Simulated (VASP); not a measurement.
```yaml
crystal:
  lattice:
    - [-1.60581, 1.62340, 2.42895]
    - [1.60581, -1.62340, 2.42895]
    - [1.60581, 1.62340, -2.42895]
  atoms:
    - { symbol: In, position: [0.00000, 0.00000, 0.00000] }
```

The base run (VASP): PBE GGA, plane waves, VASP's PBE PAW potentials (set 64). Settings: 400 eV cut-off, 14×14×14 Γ-centred mesh, first-order Methfessel-Paxton smearing of 0.10 eV, potentials In_d.

The density mixing is varied, with up to three tags changed together; the base run keeps VASP's default mixing. ΔE counts from the base run. The base run took about 80 core-seconds. The timings are rough (shared machines, no repeats); factors under 2 mean little.

| setting | cost over the base run | electronic steps | ΔE (meV/atom) |
|---|---|---|---|
| base run | reference | 10 | 0.0 |
| AMIX = 1.0, BMIX = 3.0, IMIX = 1 | within a factor of 2 | 12 | 0.0 |
| AMIX = 0.2, BMIX = 3.0, IMIX = 4 | within a factor of 2 | 13 | 0.0 |
| AMIX = 0.2, BMIX = 1.0, IMIX = 1 | about 2 times | 23 | 0.0 |
| AMIX = 0.1, BMIX = 1.0, IMIX = 1 | about 4 times | 40 | 0.0 |

Left out are runs that failed, have no time on record or changed the cell.

The compound is In in the bct structure. The cell was not relaxed at this level, it is distorted from the ideal structure.
